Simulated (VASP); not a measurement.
VASP runs on MoS2 (2H layered) share one base input (PBE GGA, plane waves, VASP's PBE PAW potentials (set 64)) and change the settings named in each case.

KPOINTS:
```
Automatic
0
gamma
7 7 2
0 0 0
```

### INCAR
```
! general
SYSTEM   =  MoS2
PREC     =  Accurate
ENCUT    =  550
LREAL    =  .FALSE.
LASPH    =  .TRUE.

! electronic loop
EDIFF    =  1E-7
NELM     =  100
ALGO     =  Normal
LMAXMIX  =  4

! smearing
ISMEAR   =  0
SIGMA    =  0.05

! functional
GGA      =  PE

! ions
ISIF     =  2

! output
LWAVE    =  .FALSE.
LCHARG   =  .FALSE.
```

**POSCAR**
```
MoS2
3.160
  0.5000000000  -0.8660253165   0.0000000000
  0.5000000000   0.8660253165   0.0000000000
  0.0000000000   0.0000000000   3.8924050633
Mo S
2 4
Direct
  0.3333330000   0.6666670000   0.2500000000
  0.6666670000   0.3333330000   0.7500000000
  0.3333330000   0.6666670000   0.8790000000
  0.6666670000   0.3333330000   0.3790000000
  0.6666670000   0.3333330000   0.1210000000
  0.3333330000   0.6666670000   0.6210000000
```

POTCAR, in this order: Mo_sv S (PBE.64 set). Program: vasp_std.

| change | electronic steps |
|---|---|
| base run | 17 |
| LOPTICS = .TRUE., NBANDS = 27, NEDOS = 601 | 17 |
| LOPTICS = .TRUE., NBANDS = 28, NEDOS = 601 | 17 |
| LOPTICS = .TRUE., NBANDS = 30, NEDOS = 601 | 17 |
| LOPTICS = .TRUE., NBANDS = 34, NEDOS = 601 | 16 |
| LOPTICS = .TRUE., NBANDS = 42, NEDOS = 601 | 17 |
| LOPTICS = .TRUE., NBANDS = 58, NEDOS = 601 | 16 |
| LOPTICS = .TRUE., NBANDS = 90, NEDOS = 601 | 15 |
| LOPTICS = .TRUE., NBANDS = 154, NEDOS = 601 | 15 |

The compound is MoS2 in the 2H layered structure. The cell was not relaxed at this level.
